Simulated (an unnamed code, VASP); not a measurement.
# Cross-check of Ni (Ni(110)-(1x3) missing row) between VASP and the unnamed code, part 2 of 3

Wanted: the spread between two codes on one cell, functional and k mesh. Of the first pair: The structure shown is the start of the unnamed-code relaxation below; VASP solves that cell, so the two are compared at the walk's first step.

VASP 6.6.1 and the unnamed code.

So far: The structure; the unnamed code: relaxation, r2SCAN.

### 3. VASP: single point, r2SCAN, start cell, pair 1

Level of this step: r2SCAN, spin-polarised from a ferromagnetic start; plane waves and PAW (Ni) (VASP).

The same cell, functional, mesh and smearing now go to VASP, with its own data sets.

Lines of VASP's logs that name or quote its potential files are left out.

INCAR

```
SYSTEM = Ni
PREC = Accurate
ENCUT = 580
EDIFF = 1E-06
NELM = 200
ISMEAR = -1
SIGMA = 0.1
LREAL = .FALSE.
ALGO = Normal
METAGGA = R2SCAN
LASPH = .TRUE.
NBANDS = 101
ISPIN = 2
MAGMOM = 0.95 0.95 1.01 0.74 0.82 0.82 0.82 0.82 0.77 0.82 0.9 0.9 0.95 0.95
LMAXMIX = 4
LORBIT = 11
LWAVE = .FALSE.
LCHARG = .FALSE.
ISIF = 2
LDIPOL = .TRUE.
IDIPOL = 3
DIPOL = 0.5 0.5 0.492
LVHAR = .TRUE.
GGA_COMPAT = .FALSE.
NELMDL = -8
LMIXTAU = .TRUE.
```

POSCAR

```
Ni
1.0
   10.5600000000      0.0000000000      0.0000000000
    0.0000000000      2.4890158698      0.0000000000
    0.0000000000      0.0000000000     21.9780317396
Ni
14
Direct
    0.0000000000      0.0000000000      0.3867498282
    0.3333333333      0.0000000000      0.3867498282
    0.6666666667      0.0000000000      0.3867498282
    0.1666666667      0.5000000262      0.4433749171
    0.5000000000      0.5000000262      0.4433749171
    0.8333333333      0.5000000262      0.4433749171
    0.0000000000      0.0000000000      0.5000000059
    0.3333333333      0.0000000000      0.5000000059
    0.6666666667      0.0000000000      0.5000000059
    0.1666666667      0.5000000262      0.5566250948
    0.5000000000      0.5000000262      0.5566250948
    0.8333333333      0.5000000262      0.5566250948
    0.0000000000      0.0000000000      0.6132501836
    0.3333333333      0.0000000000      0.6132501836
```

KPOINTS

```
Automatic mesh
0
Gamma
3 11 1
0 0 0
```

PAW data sets: Ni (PBE family, release 64).

On the command line:

```bash
$ export OMP_NUM_THREADS=4
$ mpirun -np 1 vasp_std
```

Numbers of over 12 decimals in the logs are rounded to 6 here.

Output:

```text
[banner, memory and clock lines left out]
running    1 mpi-ranks, on    1 nodes
 distrk:  each k-point on    1 cores,    1 groups
 distr:  one band on    1 cores,    1 groups
 Offloading initialized ...    1 GPUs detected
 POSCAR found type information on POSCAR Ni
 POSCAR found :  1 types and      14 ions
|                                                                             |
|               ----> ADVICE to this user running VASP <----                  |
|                                                                             |
|     You enforced a specific xc type in the INCAR file but a different       |
|     [... a line on the potential file left out ...]
|     I HOPE YOU KNOW WHAT YOU ARE DOING!                                     |
|                                                                             |

 LDA part: xc-table for (None), standard interpolation
 POSCAR, INCAR and KPOINTS ok, starting setup
 FFT: planning ... GRIDC
 FFT: planning ... GRID_SOFT
 FFT: planning ... GRID
 WAVECAR not read
 entering main loop
       N       E                     dE             d eps       ncg     rms          rms(c)
DAV:   1     0.949319689534E+03    0.94932E+03   -0.62480E+04  4848   0.148E+03
DAV:   2    -0.104050916558E+03   -0.10534E+04   -0.99521E+03  4848   0.330E+02
DAV:   3    -0.190100837339E+03   -0.86050E+02   -0.78213E+02  5265   0.133E+02
DAV:   4    -0.192406323068E+03   -0.23055E+01   -0.22875E+01  5243   0.246E+01
DAV:   5    -0.192446249045E+03   -0.39926E-01   -0.39923E-01  6930   0.211E+00
DAV:   6    -0.192447312639E+03   -0.10636E-02   -0.10636E-02  7100   0.323E-01
DAV:   7    -0.192447372599E+03   -0.59961E-04   -0.59961E-04  6985   0.518E-02
DAV:   8    -0.192447376367E+03   -0.37675E-05   -0.37675E-05  4786   0.101E-02    0.367E+01
DAV:   9    -0.176846895661E+03    0.15600E+02   -0.17965E+02  5329   0.136E+02    0.605E+01
DAV:  10    -0.167855987475E+03    0.89909E+01   -0.83521E+01  5383   0.128E+02    0.386E+01
DAV:  11    -0.172864875654E+03   -0.50089E+01   -0.43924E+01  5567   0.989E+01    0.541E+01
DAV:  12    -0.161495459652E+03    0.11369E+02   -0.39366E+01  6875   0.651E+01    0.282E+01
DAV:  13    -0.163408922555E+03   -0.19135E+01   -0.27103E+01  5500   0.640E+01    0.341E+01
DAV:  14    -0.161342565976E+03    0.20664E+01   -0.13349E+01  5636   0.478E+01    0.290E+01
[...]
DAV:  53    -0.158870367917E+03   -0.34308E-04   -0.42788E-05  5337   0.402E-02    0.143E-02
DAV:  54    -0.158870378832E+03   -0.10915E-04   -0.94027E-06  5261   0.241E-02    0.111E-02
DAV:  55    -0.158870384448E+03   -0.56159E-05   -0.14876E-05  5321   0.407E-02    0.731E-03
DAV:  56    -0.158870394115E+03   -0.96670E-05   -0.12163E-05  6293   0.262E-02    0.478E-03
DAV:  57    -0.158870400970E+03   -0.68553E-05   -0.56821E-06  4557   0.175E-02    0.390E-03
DAV:  58    -0.158870404870E+03   -0.38998E-05   -0.37627E-06  4049   0.162E-02    0.411E-03
DAV:  59    -0.158870406098E+03   -0.12277E-05   -0.32200E-06  3713   0.162E-02    0.256E-03
DAV:  60    -0.158870406322E+03   -0.22461E-06   -0.31404E-06  3959   0.125E-02
   1 F= -.15887041E+03 E0= -.15858879E+03  d E =-.563231E+00  mag=    11.1116
```

OUTCAR, selected parts (step 3):

```text
ion  position               nearest neighbor table
   1  0.000  0.000  0.387-   4 2.49   6 2.49   4 2.49   6 2.49   7 2.49
   2  0.333  0.000  0.387-   4 2.49   5 2.49   4 2.49   5 2.49   8 2.49
   3  0.667  0.000  0.387-   6 2.49   5 2.49   6 2.49   5 2.49   9 2.49
   4  0.167  0.500  0.443-   8 2.49   7 2.49   2 2.49   1 2.49   8 2.49   7 2.49   2 2.49   1 2.49
                            10 2.49
   5  0.500  0.500  0.443-   8 2.49   9 2.49   2 2.49   3 2.49   8 2.49   9 2.49   2 2.49   3 2.49
                            11 2.49
   6  0.833  0.500  0.443-   9 2.49   7 2.49   3 2.49   1 2.49   9 2.49   7 2.49   3 2.49   1 2.49
                            12 2.49
   7  0.000  0.000  0.500-   4 2.49   6 2.49  10 2.49  12 2.49   4 2.49   6 2.49  10 2.49  12 2.49
                             1 2.49  13 2.49
   8  0.333  0.000  0.500-   4 2.49   5 2.49  10 2.49  11 2.49   4 2.49   5 2.49  10 2.49  11 2.49
                             2 2.49  14 2.49
   9  0.667  0.000  0.500-   6 2.49   5 2.49  12 2.49  11 2.49   6 2.49   5 2.49  12 2.49  11 2.49
                             3 2.49
  10  0.167  0.500  0.557-  14 2.49  13 2.49   8 2.49   7 2.49  14 2.49  13 2.49   8 2.49   7 2.49
                             4 2.49
  11  0.500  0.500  0.557-  14 2.49   9 2.49   8 2.49  14 2.49   9 2.49   8 2.49   5 2.49
  12  0.833  0.500  0.557-  13 2.49   9 2.49   7 2.49  13 2.49   9 2.49   7 2.49   6 2.49
  13  0.000  0.000  0.613-  10 2.49  12 2.49  10 2.49  12 2.49   7 2.49
  14  0.333  0.000  0.613-  10 2.49  11 2.49  10 2.49  11 2.49   8 2.49

  LATTYP: Found a simple orthorhombic cell.
 ALAT       =     2.4890158698
 B/A-ratio  =     4.2426406871
 C/A-ratio  =     8.8300086819

 Subroutine GETGRP returns: Found  4 space group operations
 (whereof  2 operations were pure point group operations)

The static configuration has the point symmetry C_1h.
 The point group associated with its full space group is C_2v.

 Found     12 irreducible k-points:

   k-points           NKPTS =     12   k-points in BZ     NKDIM =     12   number of bands    NBANDS=    101

   dimension x,y,z NGX =    84 NGY =   20 NGZ =  180
   dimension x,y,z NGXF=   168 NGYF=   40 NGZF=  360

   ENCUT  =  580.0 eV  42.63 Ry    6.53 a.u.  20.74  4.89 43.16*2*pi/ulx,y,z

   NELECT =     140.0000    total number of electrons

 k-points in reciprocal lattice and weights: Automatic mesh
   0.00000000  0.00000000  0.00000000       0.030
   0.33333333  0.00000000  0.00000000       0.061
   0.00000000  0.09090909  0.00000000       0.061
   0.33333333  0.09090909  0.00000000       0.121
   0.00000000  0.18181818  0.00000000       0.061
   0.33333333  0.18181818  0.00000000       0.121
   0.00000000  0.27272727  0.00000000       0.061
   0.33333333  0.27272727  0.00000000       0.121
   0.00000000  0.36363636  0.00000000       0.061
   0.33333333  0.36363636  0.00000000       0.121
   0.00000000  0.45454545  0.00000000       0.061
   0.33333333  0.45454545  0.00000000       0.121

 dipolmoment           0.000000      0.000000      0.024597 electrons x Angstroem

 average (electrostatic) potential at core
       1 -97.1768       2 -97.1768       3 -97.2832       4 -97.2311       5 -97.2426
       6 -97.2426       7 -97.4024       8 -97.4024       9 -97.2799      10 -97.3759
      11 -97.2904      12 -97.2904      13 -97.2025      14 -97.2025

 E-fermi :  -0.6851

 spin component 1
 k-point     1 :       0.0000    0.0000    0.0000
  band No.  band energies     occupation
    ...
     76      -1.6597      0.99994
     77      -1.6515      0.99994
     78      -1.3886      0.99912
     79      -1.0646      0.97802
     80      -0.7769      0.71479
     81      -0.6507      0.41490
     82       0.4192      0.00002
     83       0.7308      0.00000
     84       0.8010      0.00000
     85       1.3651      0.00000
    ...

 k-point     2 :       0.3333    0.0000    0.0000
  band No.  band energies     occupation
    ...
     75      -1.7070      0.99996
     76      -1.6789      0.99995
     77      -1.6562      0.99994
     78      -1.6527      0.99994
     79      -1.2077      0.99465
     80      -0.5393      0.18891
     81      -0.3854      0.04758
     82       0.4268      0.00001
     83       0.6782      0.00000
     84       0.7888      0.00000
    ...

 k-point     3 :       0.0000    0.0909    0.0000
  band No.  band energies     occupation
    ...
     74      -1.7754      0.99998
     75      -1.7261      0.99997
     76      -1.6991      0.99996
     77      -1.4454      0.99950
     78      -0.9378      0.92604
     79      -0.5883      0.27547
     80      -0.3859      0.04781
     81      -0.2815      0.01737
     82       0.6634      0.00000
     83       1.0970      0.00000
    ...

 k-point     4 :       0.3333    0.0909    0.0000
  band No.  band energies     occupation
    ...
     75      -1.7539      0.99998
     76      -1.5767      0.99987
     77      -1.4871      0.99967
     78      -1.3430      0.99861
     79      -0.8543      0.84449
     80      -0.1367      0.00414
     81       0.1484      0.00024
     82       0.6731      0.00000
     83       1.0354      0.00000
     84       1.0939      0.00000
    ...

 k-point     5 :       0.0000    0.1818    0.0000
  band No.  band energies     occupation
    ...
     73      -1.8513      0.99999
     74      -1.7010      0.99996
     75      -1.4289      0.99941
     76      -1.3623      0.99886
     77      -0.9474      0.93238
     78      -0.1749      0.00605
     79       0.2444      0.00009
     80       0.4118      0.00002
     81       0.5172      0.00001
     82       1.2988      0.00000
    ...

 k-point     6 :       0.3333    0.1818    0.0000
  band No.  band energies     occupation
    ...
     74      -1.7161      0.99997
     75      -1.6851      0.99995
     76      -1.1234      0.98768
     77      -0.9772      0.94888
     78      -0.7476      0.65157
     79      -0.1266      0.00374
     80       0.6209      0.00000
     81       1.1296      0.00000
     82       1.3662      0.00000
     83       1.8329      0.00000
    ...

  Total      -14.1742253    -13.9979794     -9.1316361      0.0000000      0.0000000      0.0000000
  in kB      -39.3123978    -38.8235775    -25.3267111      0.0000000      0.0000000      0.0000000
  external PRESSURE =     -34.4875621 kB  Pullay stress =       0.0000000 kB

  energy-cutoff  :      580.00
  volume of cell :      577.67
      direct lattice vectors                 reciprocal lattice vectors
    10.560000000  0.000000000  0.000000000     0.094696970  0.000000000  0.000000000
     0.000000000  2.489015870  0.000000000     0.000000000  0.401765217  0.000000000
     0.000000000  0.000000000 21.978031740     0.000000000  0.000000000  0.045499980

 POSITION                                       TOTAL-FORCE (eV/Angst)
 -----------------------------------------------------------------------------------
      0.00000      0.00000      8.50000        -0.034827      0.000000      0.877171
      3.52000      0.00000      8.50000         0.034827      0.000000      0.877171
      7.04000      0.00000      8.50000         0.000000      0.000000      0.861980
      1.76000      1.24451      9.74451         0.000000      0.000000     -0.358070
      5.28000      1.24451      9.74451         0.042054      0.000000     -0.326871
      8.80000      1.24451      9.74451        -0.042054      0.000000     -0.326871
      0.00000      0.00000     10.98902         0.019477      0.000000     -0.113098
      3.52000      0.00000     10.98902        -0.019477      0.000000     -0.113098
      7.04000      0.00000     10.98902         0.000000      0.000000     -0.096054
      1.76000      1.24451     12.23352         0.000000      0.000000      0.479562
      5.28000      1.24451     12.23352        -0.232890      0.000000     -0.007473
      8.80000      1.24451     12.23352         0.232890      0.000000     -0.007473
      0.00000      0.00000     13.47803         0.017184      0.000000     -0.873438
      3.52000      0.00000     13.47803        -0.017184      0.000000     -0.873438
 -----------------------------------------------------------------------------------
    total drift:                                0.000000      0.000009      0.023769

  FREE ENERGIE OF THE ION-ELECTRON SYSTEM (eV)
  ---------------------------------------------------
  free  energy   TOTEN  =      -158.8704063221 eV

  energy  without entropy=     -158.3071757088  energy(sigma->0) =     -158.58879102

 vacuum level on the upper side and lower side of the slab         3.745         3.576

 total charge
# of ion       s       p       d       tot
------------------------------------------
    1        0.482   0.311   8.294   9.087
    2        0.482   0.311   8.294   9.087
    3        0.481   0.317   8.277   9.075
    4        0.504   0.482   8.314   9.300
    5        0.503   0.479   8.316   9.298
    6        0.503   0.479   8.316   9.298
    7        0.506   0.507   8.315   9.328
    8        0.506   0.507   8.315   9.328
    9        0.515   0.482   8.310   9.307
   10        0.507   0.486   8.300   9.293
   11        0.494   0.402   8.289   9.184
   12        0.494   0.402   8.289   9.184
   13        0.493   0.309   8.297   9.099
   14        0.493   0.309   8.297   9.099
--------------------------------------------------
tot          6.962   5.783 116.224 128.969

 magnetization (x)
# of ion       s       p       d       tot
------------------------------------------
    1        0.001  -0.027   0.940   0.915
    2        0.001  -0.027   0.940   0.915
    3        0.003  -0.035   0.977   0.945
    4       -0.014  -0.044   0.745   0.688
    5       -0.012  -0.044   0.750   0.693
    6       -0.012  -0.044   0.750   0.693
    7       -0.011  -0.046   0.830   0.773
    8       -0.011  -0.046   0.830   0.773
    9       -0.015  -0.047   0.772   0.710
   10       -0.010  -0.048   0.815   0.757
   11       -0.008  -0.039   0.890   0.843
   12       -0.008  -0.039   0.890   0.843
   13        0.002  -0.027   0.934   0.909
   14        0.002  -0.027   0.934   0.909
--------------------------------------------------
tot         -0.092  -0.541  11.997  11.364

[... 6 further parts left out ...]
```

The magnetic state follows from one typed start and may not be the lowest.

### 4. Differences

Known differences besides the potentials themselves: VASP starts from the moments at which the unnamed code ended; VASP keeps PBE cores, the unnamed code makes them for the functional; the data sets hold 252 valence electrons in the unnamed code (on its default PAW (the set named soft_2) files) and 140 in VASP; the cutoff is 500 eV in the unnamed code and 580 eV in VASP. Total energies have different zeros and are not compared.

Forces on 8 of the 14 atoms, those with the largest forces and the largest differences (eV/Å; atoms numbered as in POSCAR):

```
atom        unnamed x, y, z           VASP x, y, z
 Ni1   -0.035, 0.000, 0.825   -0.035, 0.000, 0.877
 Ni2    0.035, 0.000, 0.825    0.035, 0.000, 0.877
 Ni3    0.000, 0.000, 0.766    0.000, 0.000, 0.862
 Ni5   0.091, 0.000, -0.473   0.042, 0.000, -0.327
 Ni6  -0.091, 0.000, -0.473  -0.042, 0.000, -0.327
 Ni9    0.000, 0.000, 0.225   0.000, 0.000, -0.096
Ni13   0.013, 0.000, -0.848   0.017, 0.000, -0.873
Ni14  -0.013, 0.000, -0.848  -0.017, 0.000, -0.873
```

The forces differ by 65 meV/Å r.m.s., which is 19.8 % of the r.m.s. force of 0.328 eV/Å (both taken over all components). Moments aren't recorded for both runs of this pair, so they may hold unlike magnetic states. Where the cell holds vacuum, a pressure given here is an average over it and none of the material.

### 5. The unnamed code: relaxation, r2SCAN

This run makes the geometry at which the two programs are then compared.

The structure compared here is the end of the unnamed-code relaxation.

This is the run of step 2 again, met here at its other cell.

[end of part 2 of 3]

[Lines on the potential files, build, host, timing and source positions are cut from VASP's logs without a mark.]

[Logs are printed without paths, hosts, clocks, repeated set-up lines and the standing remarks that a program may print on its own settings, such as how far it seeks lower states.]

[Hosts, paths, dates, database ids (printed as entryN), source tags and the programs' standing remarks are cut or masked in the printed files.]

[VASP runs that did not converge can be left out without a line of their own.]
